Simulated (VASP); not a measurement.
# LaP (P4/mmm) in VASP: single point with r2SCAN

Aim: the single point of LaP with r2SCAN.

Program: VASP 6.6.1. These are calculated values, not measurements. Logs are shortened: lines on timing, memory, paths and dates and some standing lists are left out, and cuts for length are marked.

## 1. The cell of the first run

It takes space group P4/mmm (No. 123, tetragonal). Conventional cell: a = 3.510 Å, b = 3.510 Å, c = 3.046 Å, α = 90.00°, β = 90.00°, γ = 90.00°. Within 3.8 Å of La (site symmetry 4/mmm) lie 8 P at 2.91 Å and 6 La at 3.05 to 3.51 Å. P (site symmetry 4/mmm) has 8 La at 2.91 Å and 6 P at 3.05 to 3.51 Å within 3.8 Å.

## 2. Single point, r2SCAN

Input file POSCAR:

```
LaP
1.0
    3.5098822188      0.0000000000      0.0000000000
    0.0000000000      3.5098822188      0.0000000000
    0.0000000000      0.0000000000      3.0464541699
La P
1 1
Direct
    0.0000000000      0.0000000000      0.0000000000
    0.5000000000      0.5000000000      0.5000000000
```

Input file INCAR.step1:

```
SYSTEM = LaP
ALGO = Normal
EDIFF = 1E-4
ENCUT = 520
GGA = PE
ISMEAR = 0
LASPH = .True.
LCHARG = .False.
LREAL = .False.
LWAVE = .True.
NBANDS = 15
NELM = 80
PREC = Accurate
SIGMA = 0.05
```

Input file INCAR.step2:

```
SYSTEM = LaP
ALGO = Normal
EDIFF = 1E-6
ENCUT = 520
ISIF = 2
ISMEAR = 0
ISTART = 1
LASPH = .True.
LCHARG = .True.
LELF = .True.
LMIXTAU = .True.
LREAL = .False.
LVHAR = .True.
LWAVE = .False.
METAGGA = R2SCAN
NBANDS = 15
NELM = 80
PREC = Accurate
SIGMA = 0.05
```

Input file KPOINTS:

```
k-points
0
Gamma
  12 12 14
  0 0 0
```

Potentials or basis: VASP PAW PBE potentials, release 64 (La, P).

The run is started by

```bash
cat potpaw_PBE.64/La/POTCAR potpaw_PBE.64/P/POTCAR > POTCAR
cp INCAR.step1 INCAR
mpirun -np 1 vasp_std > vasp.out
cp INCAR.step2 INCAR
mpirun -np 1 vasp_std > vasp.out
```

OUTCAR:

```text
SYSTEM = LaP
   EDIFF = 1E-6
   ENCUT = 520
   ISIF = 2
   ISMEAR = 0
   ISTART = 1
   LASPH = .True.
   LREAL = .False.
   METAGGA = R2SCAN
   NELM = 80
   PREC = Accurate

 ion  position               nearest neighbor table
   1  0.000  0.000  0.000-   2 2.91   2 2.91   2 2.91   2 2.91   2 2.91   2 2.91   2 2.91   2 2.91

   2  0.500  0.500  0.500-   1 2.91   1 2.91   1 2.91   1 2.91   1 2.91   1 2.91   1 2.91   1 2.91

  LATTYP: Found a simple tetragonal cell.
 ALAT       =     3.5098822188
 C/A-ratio  =     0.8679647863

  Lattice vectors:

 A1 = (   3.5098822188,   0.0000000000,   0.0000000000)
 A2 = (   0.0000000000,   3.5098822188,   0.0000000000)
 A3 = (   0.0000000000,   0.0000000000,   3.0464541699)

Analysis of symmetry for initial positions (statically):
=====================================================================
 Subroutine PRICEL returns:
 Original cell was already a primitive cell.

 Routine SETGRP: Setting up the symmetry group for a
 simple tetragonal supercell.

 Subroutine GETGRP returns: Found 16 space group operations
 (whereof 16 operations were pure point group operations)
 out of a pool of 16 trial point group operations.

The static configuration has the point symmetry D_4h.

Analysis of symmetry for dynamics (positions and initial velocities):
=====================================================================
 Subroutine PRICEL returns:
 Original cell was already a primitive cell.

 Routine SETGRP: Setting up the symmetry group for a
 simple tetragonal supercell.

 Subroutine GETGRP returns: Found 16 space group operations
 (whereof 16 operations were pure point group operations)
 out of a pool of 16 trial point group operations.

The dynamic configuration has the point symmetry D_4h.

 Subroutine INISYM returns: Found 16 space group operations
 (whereof 16 operations are pure point group operations),
 and found     1 'primitive' translations

----------------------------------------------------------------------------------------

                                     Primitive cell

  volume of cell :      37.5301

  direct lattice vectors                    reciprocal lattice vectors
     3.509882219  0.000000000  0.000000000     0.284909845  0.000000000  0.000000000
     0.000000000  3.509882219  0.000000000     0.000000000  0.284909845  0.000000000
     0.000000000  0.000000000  3.046454170     0.000000000  0.000000000  0.328250466

  length of vectors
     3.509882219  3.509882219  3.046454170     0.284909845  0.284909845  0.328250466

  position of ions in fractional coordinates (direct lattice)
     0.000000000  0.000000000  0.000000000
     0.500000000  0.500000000  0.500000000

  ion indices of the primitive-cell ions
   primitive index   ion index
                 1           1
                 2           2

----------------------------------------------------------------------------------------

 KPOINTS: k-points

Automatic generation of k-mesh.
 Grid dimensions read from file:
 generate k-points for:   12   12   14

 Generating k-lattice:

  Cartesian coordinates                     Fractional coordinates (reciprocal lattice)
     0.023742487  0.000000000  0.000000000     0.083333333  0.000000000  0.000000000
     0.000000000  0.023742487  0.000000000     0.000000000  0.083333333  0.000000000
     0.000000000  0.000000000  0.023446462     0.000000000  0.000000000  0.071428571

  Length of vectors
     0.023742487  0.023742487  0.023446462

  Shift w.r.t. Gamma in fractional coordinates (k-lattice)
     0.000000000  0.000000000  0.000000000

 Subroutine IBZKPT returns following result:
 ===========================================

 Found    224 irreducible k-points:

 Following reciprocal coordinates:
            Coordinates               Weight
  0.000000  0.000000  0.000000      1.000000
  0.083333  0.000000  0.000000      4.000000
  0.166667  0.000000  0.000000      4.000000
  0.250000  0.000000  0.000000      4.000000
  0.333333  0.000000  0.000000      4.000000
  0.416667  0.000000  0.000000      4.000000
[... 16 lines left out ...]
  0.333333  0.333333  0.000000      4.000000
  0.416667  0.333333  0.000000      8.000000
 [... further k-points ...]
   k-points           NKPTS =    224   k-points in BZ     NKDIM =    224   number of bands    NBANDS=     15
   number of dos      NEDOS =    301   number of ions     NIONS =      2
   total plane-waves  NPLWV =  18816
   dimension x,y,z NGX =    28 NGY =   28 NGZ =   24
   dimension x,y,z NGXF=    56 NGYF=   56 NGZF=   48
   ions per type =               1   1
   NGX,Y,Z   is equivalent  to a cutoff of  13.26, 13.26, 13.10 a.u.
   NGXF,Y,Z  is equivalent  to a cutoff of  26.52, 26.52, 26.19 a.u.
 SYSTEM =  LaP
   PREC   = accura    normal or accurate (medium, high low for compatibility)
   ISTART =      1    job   : 0-new  1-cont  2-samecut
   ICHARG =      0    charge: 1-file 2-atom 10-const
   ISPIN  =      1    spin polarized calculation?
   LNONCOLLINEAR =      F non collinear calculations
   LSORBIT =      F    spin-orbit coupling
   LASPH  =      T    aspherical Exc in radial PAW
   ENCUT  =  520.0 eV  38.22 Ry    6.18 a.u.   6.53  6.53  5.66*2*pi/ulx,y,z
   NELM   =     80;   NELMIN=  2; NELMDL=  0     # of ELM steps
   EDIFF  = 0.1E-05   stopping-criterion for ELM
   LREAL  =      F    real-space projection
[... 7 lines left out ...]
   TEBEG  =    0.0;   TEEND  =   0.0 temperature during run
   PSTRESS=    0.0 pullay stress
   NELECT =      16.0000    total number of electrons
   NUPDOWN=      -1.0000    fix difference up-down
   EMIN   =  10.00;   EMAX   =-10.00  energy-range for DOS
   EFERMI =   0.00;   METHOD = LEGACY
   ISMEAR =     0;   SIGMA  =   0.05  broadening in eV -4-tet -1-fermi 0-gaus
   EFERMI_NEDOS =   21; number of points for ismear=-14 and -15
   IALGO  =     38    algorithm
   IMIX   =      4    mixing-type and parameters
     AMIX     =   0.40;   BMIX     =  1.00
     AMIX_MAG =   1.60;   BMIX_MAG =  1.00
  volume/ion in A,a.u.               =      18.77       126.63
  Fermi-wavevector in a.u.,A,eV,Ry     =   1.232125  2.328379 20.655454  1.518133
  Thomas-Fermi vector in A             =   2.366908
   LORBIT       =      0    0 simple, 1 ext, 2 COOP (PROOUT), +10 PAW based schemes
   METAGGA = R2SCAN    functional components
   LHFCALC =     F    Hartree Fock is set to
   AEXX    =    0.0000 exact exchange contribution
   IVDW    =     0    specifies the selected vdW correction
   LEPSILON=     F    determine dielectric tensor
   LRPA    =     F    only Hartree local field effects (RPA)
 non-spin polarized calculation
 Gauss-broadening in eV      SIGMA  =   0.05
  energy-cutoff  :      520.00
  volume of cell :       37.53
 maximum number of plane-waves:      1043
 NGX is ok and might be reduce to    28
   NGX = 13   NGY = 13   NGZ = 11

 number of electron      15.9999998 magnetization

 Free energy of the ion-electron system (eV)
  ---------------------------------------------------
  ext. energy  EPLUGINS =         0.00000000
  ---------------------------------------------------
  free energy    TOTEN  =       -40.62390991 eV

  energy without entropy =      -40.62325707  energy(sigma->0) =      -40.62358349

 E-fermi :  12.0447     XC(G=0): -12.2213

 val. band max:       12.0391394201   @ k =   0.3333   0.2500   0.0000
 cond. band min:      12.0517971109   @ k =   0.1667   0.0000   0.2143
 fundamental gap:      0.0126576908
 Fermi energy:        12.0446961361

 k-point     1 :       0.0000    0.0000    0.0000
  band No.  band energies     occupation
      1     -21.7575      2.00000
      2      -4.5732      2.00000
      3      -4.5732      2.00000
      4      -3.3327      2.00000
      5      -0.0402      2.00000
      6      10.0243      2.00000
      7      10.5076      2.00000
      8      11.4653      2.00000
      9      11.4653      2.00000
     10      13.3786      0.00000
     11      14.8958      0.00000
     12      14.8958      0.00000
     13      15.3793      0.00000
     14      15.6534      0.00000
     15      16.1080      0.00000

 k-point     2 :       0.0833    0.0000    0.0000
  band No.  band energies     occupation
      1     -21.7456      2.00000
      2      -4.7706      2.00000
      3      -4.5571      2.00000
      4      -3.3216      2.00000
      5       0.1713      2.00000
      6       9.9536      2.00000
      7      10.5266      2.00000
      8      11.2479      2.00000
      9      11.5209      2.00000
     10      13.3065      0.00000
     11      14.8446      0.00000
     12      14.8551      0.00000
     13      15.3805      0.00000
     14      15.6345      0.00000
     15      15.8855      0.00000

 k-point     3 :       0.1667    0.0000    0.0000
  band No.  band energies     occupation
      1     -21.7126      2.00000
      2      -5.2424      2.00000
      3      -4.5124      2.00000
      4      -3.2914      2.00000
      5       0.6957      2.00000
      6       9.4782      2.00000
      7      10.6548      2.00000
      8      10.7226      2.00000
      9      11.9673      1.97139
     10      13.1013      0.00000
     11      14.6926      0.00000
     12      14.8018      0.00000
     13      15.3840      0.00000
     14      15.5857      0.00000
     15      15.7736      0.00000
[... 343 lines left out ...]
 k-point    23 :       0.3333    0.3333    0.0000
  band No.  band energies     occupation
      1     -21.4950      2.00000
      2      -5.8947      2.00000
      3      -5.6154      2.00000
      4      -3.0974      2.00000
      5       1.2685      2.00000
      6       8.5093      2.00000
      7      10.0718      2.00000
      8      12.2537      0.00000
      9      12.8104      0.00000
     10      14.3639      0.00000
     11      14.4971      0.00000
     12      15.1860      0.00000
     13      15.4690      0.00000
     14      15.5192      0.00000
     15      15.5435      0.00000

 k-point    24 :       0.4167    0.3333    0.0000
  band No.  band energies     occupation
      1     -21.4635      2.00000
      2      -6.0498      2.00000
      3      -5.6013      2.00000
      4      -3.0700      2.00000
      5       0.9953      2.00000
      6       8.9302      2.00000
      7       9.9984      2.00000
      8      12.2973      0.00000
      9      12.8682      0.00000
     10      14.4690      0.00000
     11      14.6574      0.00000
     12      15.2452      0.00000
     13      15.4943      0.00000
     14      15.5589      0.00000
     15      15.6129      0.00000

 [... further k-points ...]

------------------------ aborting loop because EDIFF is reached ----------------------------------------

  FORCE on cell =-STRESS in cart. coord.  units (eV):
  Direction    XX          YY          ZZ          XY          YZ          ZX
  --------------------------------------------------------------------------------------
  -------------------------------------------------------------------------------------
  Total        6.9253818      6.9253818      6.9669408      0.0000000      0.0000000     -0.0000000
  in kB      295.6477428    295.6477428    297.4219154      0.0000000      0.0000000     -0.0000000
  external PRESSURE =     296.2391337 kB  Pullay stress =       0.0000000 kB

 VOLUME and BASIS-vectors are now :
 -----------------------------------------------------------------------------
  energy-cutoff  :      520.00
  volume of cell :       37.53
      direct lattice vectors                 reciprocal lattice vectors
     3.509882219  0.000000000  0.000000000     0.284909845  0.000000000  0.000000000
     0.000000000  3.509882219  0.000000000     0.000000000  0.284909845  0.000000000
     0.000000000  0.000000000  3.046454170     0.000000000  0.000000000  0.328250466

 POSITION                                       TOTAL-FORCE (eV/Angst)
 -----------------------------------------------------------------------------------
      0.00000      0.00000      0.00000         0.000000      0.000000      0.000000
      1.75494      1.75494      1.52323         0.000000      0.000000      0.000000
 -----------------------------------------------------------------------------------
    total drift:                               -0.000000      0.000000      0.000000

  FREE ENERGIE OF THE ION-ELECTRON SYSTEM (eV)
  ---------------------------------------------------
  free  energy   TOTEN  =       -40.6239099052 eV

  energy  without entropy=      -40.6232570745  energy(sigma->0) =      -40.62358349
```

It took 13 min on 1 thread of Intel Xeon 8259CL, shared host; peak memory 0.3 GiB.

What came out:

* Free energy: -40.6239 eV
* Pressure: 29.6 GPa
* Band gap on the k mesh: zero (bands 8 and 9 overlap by 1.69 eV)

Levels at points of the mesh, in eV from the Fermi level:
| k point | band 5 | band 6 | band 7 | band 8 | band 9 | band 10 | band 11 | band 12 |
| --- | --- | --- | --- | --- | --- | --- | --- | --- |
| (0.00, 0.00, 0.00) | -12.08 | -2.02 | -1.54 | -0.58 | -0.58 | 1.33 | 2.85 | 2.85 |
| (0.50, 0.00, 0.00) | -9.26 | -5.25 | -2.92 | -0.41 | 0.18 | 1.64 | 2.74 | 2.77 |
| (0.50, 0.50, 0.00) | -11.73 | -1.93 | -1.93 | -0.07 | 1.13 | 2.77 | 2.77 | 3.43 |
| (0.00, 0.00, 0.50) | -8.98 | -5.73 | -2.41 | -2.41 | 0.49 | 1.43 | 2.93 | 2.98 |
| (0.50, 0.00, 0.50) | -10.73 | -3.19 | -2.25 | -0.74 | 0.15 | 0.97 | 1.89 | 2.80 |
| (0.50, 0.50, 0.50) | -9.15 | -6.11 | -5.87 | -5.87 | 2.99 | 3.28 | 3.28 | 3.52 |

Caveat: the cell stands under pressure; the PAW data sets were made with another functional, which shifts forces and pressure a little; spin-orbit coupling is left out, which moves the levels of the heavy elements.
